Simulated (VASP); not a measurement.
These are PBE GGA, VASP's PBE PAW potentials (set 64) (plane waves; VASP) values and carry that method's errors.

Input for VASP

File KPOINTS:
```
kpoints
0
Gamma
  8 8 1
```

File POSCAR:
```
Fe(111) slab
1
    4.0075009450     0.0000000000     0.0000000000
   -2.0037499788     3.4705977755     0.0000000000
    0.0000000000     0.0000000000    29.5349389453
Fe
18
Direct
  0.3333330000   0.6666670000   0.2691741013
  0.0000000000   1.0000000000   0.2952400314
  0.6666670000   0.3333330000   0.3180020805
  0.3333330000   0.6666670000   0.3485445026
  0.0000000000   0.0000000000   0.3762388712
  0.6666670000   0.3333330000   0.4036072121
  0.3333330000   0.6666670000   0.4311260579
  0.0000000000   0.0000000000   0.4589198655
  0.6666670000   0.3333330000   0.4863008124
  0.3333330000   0.6666670000   0.5136991876
  0.0000000000   0.0000000000   0.5410801345
  0.6666670000   0.3333330000   0.5688739421
  0.3333330000   0.6666670000   0.5963927879
  0.0000000000   0.0000000000   0.6237611288
  0.6666670000   0.3333330000   0.6514554974
  0.3333330000   0.6666670000   0.6819979195
  0.0000000000   0.0000000000   0.7047599686
  0.6666670000   0.3333330000   0.7308258987
```

INCAR:
```
! general
SYSTEM =Fe(111) slab
PREC   =Normal
ENCUT  =400   ! plane-wave cut-off (eV)
LREAL  =Auto   ! projection in real space or not
LASPH  =.TRUE.   ! aspherical one-centre terms

! electronic loop
EDIFF  =1E-6   ! SCF stop (eV)
NELM   =100   ! most electronic steps
NELMIN =4
ALGO   =Normal
LMAXMIX=4   ! l cut-off of mixed one-centre charges

! smearing
ISMEAR =1   ! Methfessel-Paxton
SIGMA  =0.1   ! width (eV)

! functional
GGA    =PE   ! PBE

! spin
ISPIN  =2   ! spin-polarised
MAGMOM =2.5 2.5 2.5 2.5 2.5 2.5 2.5 2.5 2.5 2.5 2.5 2.5 2.5 2.5 2.5 2.5 2.5 2.5

! output
LWAVE  =.FALSE.
LCHARG =.FALSE.
LORBIT =11   ! lm-projected
LVHAR  =.TRUE.

! other
LDIPOL =.TRUE.
IDIPOL =3
DIPOL  =0.5 0.5 0.5
```

POTCAR, in this order: Fe (PBE.64 set). Program: vasp_std. Read from the step before: WAVECAR.

The run wrote:

### OSZICAR
```
       N       E                     dE             d eps       ncg     rms          rms(c)
DAV:   1    -0.143678805308E+03   -0.14368E+03   -0.20519E-05  3201   0.438E-02    0.339E-02
DAV:   2    -0.143679922175E+03   -0.11169E-02   -0.31890E-03  6567   0.574E-01    0.415E-01
DAV:   3    -0.143678774357E+03    0.11478E-02   -0.26043E-03  6466   0.522E-01    0.207E-02
DAV:   4    -0.143678795888E+03   -0.21531E-04   -0.12395E-05  5465   0.378E-02    0.134E-02
DAV:   5    -0.143678796630E+03   -0.74190E-06   -0.33118E-06  3139   0.220E-02
   1 F= -.14367880E+03 E0= -.14367944E+03  d E =0.193701E-02  mag=    41.6463
```

File OUTCAR:
```
------------------------ aborting loop because EDIFF is reached ----------------------------------------
  FORCE on cell =-STRESS in cart. coord.  units (eV):
  Direction    XX          YY          ZZ          XY          YZ          ZX
  --------------------------------------------------------------------------------------
  Total       -1.7964706     -1.7964707     -0.2018084     -0.0000003      0.0000000      0.0000000
  in kB       -7.0067512     -7.0067518     -0.7871109     -0.0000010      0.0000000      0.0000000
  external PRESSURE =      -4.9335380 kB  Pullay stress =       0.0000000 kB
  volume of cell :      410.78
      direct lattice vectors                 reciprocal lattice vectors
     4.007500945  0.000000000  0.000000000     0.249532068  0.144067365  0.000000000
    -2.003749979  3.470597775  0.000000000     0.000000000  0.288134801  0.000000000
     0.000000000  0.000000000 29.534938945     0.000000000  0.000000000  0.033858204
 POSITION                                       TOTAL-FORCE (eV/Angst)
 -----------------------------------------------------------------------------------
     -0.00000      2.31373      7.95004        -0.000000      0.000000     -0.010272
      0.00000      0.00000      8.71990         0.000000     -0.000000     -0.006580
      2.00375      1.15686      9.39217         0.000000     -0.000000     -0.008562
     -0.00000      2.31373     10.29424         0.000000     -0.000000     -0.044499
      0.00000      0.00000     11.11219         0.000000     -0.000000      0.013830
      2.00375      1.15686     11.92051         0.000000     -0.000000      0.022806
     -0.00000      2.31373     12.73328         0.000000     -0.000000      0.005992
      0.00000      0.00000     13.55417         0.000000      0.000000      0.022703
      2.00375      1.15686     14.36286        -0.000000      0.000000     -0.018062
     -0.00000      2.31373     15.17207         0.000000     -0.000000      0.018062
      0.00000      0.00000     15.98077         0.000000     -0.000000     -0.022703
      2.00375      1.15686     16.80166        -0.000000     -0.000000     -0.005992
     -0.00000      2.31373     17.61442        -0.000000      0.000000     -0.022806
      0.00000      0.00000     18.42275         0.000000     -0.000000     -0.013830
      2.00375      1.15686     19.24070        -0.000000     -0.000000      0.044499
     -0.00000      2.31373     20.14277        -0.000000      0.000000      0.008562
      0.00000      0.00000     20.81504         0.000000      0.000000      0.006580
      2.00375      1.15686     21.58490         0.000000     -0.000000      0.010272
 -----------------------------------------------------------------------------------
    total drift:                                0.000000      0.000000      0.000000
  FREE ENERGIE OF THE ION-ELECTRON SYSTEM (eV)
  ---------------------------------------------------
  free  energy   TOTEN  =      -143.6787966300 eV

  energy  without entropy=     -143.6807336385  energy(sigma->0) =     -143.67944230

 total charge

# of ion       s       p       d       tot
------------------------------------------
    1        0.471   0.299   6.217   6.987
    2        0.498   0.464   6.295   7.257
    3        0.481   0.503   6.210   7.193
    4        0.488   0.543   6.258   7.289
    5        0.490   0.537   6.256   7.283
    6        0.483   0.536   6.238   7.257
    7        0.489   0.545   6.244   7.278
    8        0.489   0.547   6.240   7.276
    9        0.489   0.548   6.239   7.276
   10        0.489   0.548   6.239   7.276
   11        0.489   0.547   6.240   7.276
   12        0.489   0.545   6.244   7.278
   13        0.483   0.536   6.238   7.257
   14        0.490   0.537   6.256   7.283
   15        0.488   0.543   6.258   7.289
   16        0.481   0.503   6.210   7.193
   17        0.498   0.464   6.295   7.257
   18        0.471   0.299   6.217   6.987
--------------------------------------------------
tot          8.758   9.044 112.391 130.193

 magnetization (x)

# of ion       s       p       d       tot
------------------------------------------
    1        0.009   0.004   2.794   2.807
    2       -0.010  -0.021   2.316   2.285
    3       -0.009  -0.045   2.521   2.466
    4       -0.015  -0.058   2.310   2.237
    5       -0.012  -0.056   2.309   2.241
    6       -0.015  -0.056   2.267   2.197
    7       -0.014  -0.056   2.145   2.075
    8       -0.013  -0.056   2.210   2.141
    9       -0.014  -0.057   2.210   2.139
   10       -0.014  -0.057   2.210   2.139
   11       -0.013  -0.056   2.210   2.141
   12       -0.014  -0.056   2.145   2.075
   13       -0.015  -0.056   2.267   2.197
   14       -0.012  -0.056   2.309   2.241
   15       -0.015  -0.058   2.310   2.237
   16       -0.009  -0.045   2.521   2.466
   17       -0.010  -0.021   2.316   2.285
   18        0.009   0.004   2.794   2.807
--------------------------------------------------
tot         -0.183  -0.801  42.161  41.178
```
(Selected blocks of OUTCAR.)

The run did not end as a converged relaxation.

The cell is a thin slab with vacuum, built from Fe (bcc): (111) face.
